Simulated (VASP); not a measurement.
PtS2 (1T layered) is relaxed at rising pressure, each step from the one before. Symmetry mostly holds the structure type, and other phases were not tried. The mesh follows the cell, and a change of mesh leaves a small step in the series.

Input:

PtS$_{2}$ has the trigonal space group P-3m1 (No. 164), the CdI2 type structure, Pearson symbol hP3. Conventional cell: a = b = 3.5596 Å, c = 4.5436 Å, α = β = 90.00°, γ = 120.00°. Pt on 1a is surrounded by 6 S at 2.374 Å (octahedral). S on 2d is coordinated by 3 Pt at 2.374 Å (trigonal pyramidal). (Neighbours: up to the widest gap in distance over summed covalent radii, below 1.35, at either atom; cation-cation and far metal-metal contacts left out.)

Calculation: LDA (Ceperley-Alder, Perdew-Zunger), VASP's LDA PAW potentials (set 64) (plane waves; VASP). Numerical set-up: 500 eV cut-off, 10×10×7 Γ-centred mesh, first-order Methfessel-Paxton smearing of 0.10 eV, potentials Pt S.

Unless said otherwise, spin-orbit coupling is left out, though it shifts the bands of the heavy elements here.

```
P (GPa)  V (Å³/atom)  H − H(0) (eV/atom)  space group  gap on the mesh (eV)   k-mesh
-------  -----------  ------------------  -----------  --------------------  -------
0              16.62               0.000        P-3m1                  0.00  10×10×7
5              15.55               0.500        P-3m1                  0.00  10×10×7
10             14.94               0.976        P-3m1                  0.00  10×10×7
20        (withheld)          (withheld)        P-3m1                  0.00  10×10×8
30        (withheld)          (withheld)        P-3m1                  0.00  10×10×8
45             12.73               3.963        P-3m1                  0.00  10×10×8
```

Task: What belongs in the gaps?

Result: 
- 30, V (Å³/atom): 13.44
- 30, H − H(0) (eV/atom): 2.739
- 20, V (Å³/atom): 14.08
- 20, H − H(0) (eV/atom): 1.881

Pressures at which the relaxation failed are left out.

The compound is PtS2 in the 1T layered structure.
